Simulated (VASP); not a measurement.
# Mg2SeS (space group P-4m2): computed properties

These are LDA (Ceperley-Alder, Perdew-Zunger), VASP's LDA PAW potentials (set 64) (plane waves; VASP) values and carry that method's errors.

```yaml
space_group: P-4m2 (115)
cell: a = b = 4.051 Å, c = 5.713 Å, α = β = γ = 90.00°
volume_per_atom: 23.44 Å^3/atom
band gap (over mesh and band path): 2.76 eV
smallest direct gap (over mesh and band path): 2.76 eV
band_edge_character_without_spin_orbit_coupling: direct, Γ to Γ
band_gap_with_spin_orbit_coupling: 2.66 eV
density: 2.83 g/cm³
optical Γ-point spectrum: 95 (×2), 220, 287 (×2), 319, 334, 334 (×2) cm⁻¹ (a single mode and a pair that nearly coincide)
```

```xyz
4
Lattice="4.0510 0.0000 0.0000 0.0000 4.0510 0.0000 0.0000 0.0000 5.7130" Properties=species:S:1:pos:R:3 pbc="T T T"
Mg     2.0255     4.0510     4.2112
Mg     4.0510     2.0255     1.5018
Se     2.0255     2.0255     0.0000
S      4.0510     4.0510     2.8565
```

The structure comes from a computed database's Mg2SeS entry (P-4m2); how it stands against other phases isn't given here. It was relaxed first. Symmetry was kept, so distortions that lower it aren't found.
